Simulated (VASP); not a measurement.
Input for VASP

File POSCAR:
```
SnO
1
    3.8000000000     0.0000000000     0.0000000000
    0.0000000000     3.8000000000     0.0000000000
    0.0000000000     0.0000000000     4.8400000000
Sn O
2 2
Direct
  0.5000000000   0.0000000000   0.7620000000
  0.0000000000   0.5000000000   0.2380000000
  0.5000000000   0.5000000000   0.0000000000
  0.0000000000   0.0000000000   0.0000000000
```

File KPOINTS:
```
Automatic mesh
0
Gamma
5 5 4
0 0 0
```

INCAR:
```
SYSTEM = SnO
PREC = Accurate
ENCUT = 520
EDIFF = 1E-6
NELM = 100
ALGO = Normal
LREAL = .FALSE.
LASPH = .TRUE.
ISMEAR = 0
SIGMA = 0.05
GGA = PE
LMAXMIX = 4
LWAVE = .FALSE.
LCHARG = .FALSE.
ISIF = 2
LSORBIT = .TRUE.
MAGMOM = 0 0 0 0 0 0 0 0 0 0 0 0
GGA_COMPAT = .FALSE.
```

POTCAR, in this order: Sn_d O (PBE.64 set). Program: vasp_std.

The resulting files:

File standard output:
```
 POSCAR found type information on POSCAR SnO
 POSCAR found :  2 types and       4 ions
 Reading from existing POTCAR

 -----------------------------------------------------------------------------
|                                                                             |
|     EEEEEEE  RRRRRR   RRRRRR   OOOOOOO  RRRRRR      ###     ###     ###     |
|     E        R     R  R     R  O     O  R     R     ###     ###     ###     |
|     E        R     R  R     R  O     O  R     R     ###     ###     ###     |
|     EEEEE    RRRRRR   RRRRRR   O     O  RRRRRR       #       #       #      |
|     E        R   R    R   R    O     O  R   R                               |
|     E        R    R   R    R   O     O  R    R      ###     ###     ###     |
|     EEEEEEE  R     R  R     R  OOOOOOO  R     R     ###     ###     ###     |
|                                                                             |
|     ERROR: Noncollinear calculations require that VASP is compiled          |
|     without the flag -DNGXhalf and-DNGZhalf.                                |
|     You probably tried to run a noncollinear calculation                    |
|     (LNONCOLLINEAR=T) with the executable vasp_std. Use vasp_ncl            |
|     instead!                                                                |
|                                                                             |
|       ---->  I REFUSE TO CONTINUE WITH THIS SICK JOB ... BYE!!! <----       |
|                                                                             |
 -----------------------------------------------------------------------------
```

Problem. From input and log, find the fault in this run and mend it.

Solution. The cause: LSORBIT needs the non-collinear program vasp_ncl. VASP stops with an error: ERROR: Noncollinear calculations require that VASP is compiled without the flag -DNGXhalf and-DNGZhalf. You probably tried to run a noncollinear calculation (LNONCOLLINEAR=T) with the executable vasp_std. Use vasp_ncl instead! ----> I REFUSE TO CONTINUE WITH THIS SICK JOB ... BYE!!! <---- To mend it, run vasp_ncl.

The mended run (PBE GGA with spin-orbit coupling, plane waves, VASP's PBE PAW potentials (set 64)) converges, and its OSZICAR ends with
```
   1 F= -.22740663E+02 E0= -.22740663E+02  d E =-.187593E-11  mag=    -0.0000    -0.0000    -0.0000
```

The compound is SnO in the litharge structure. The cell was not relaxed at this level.
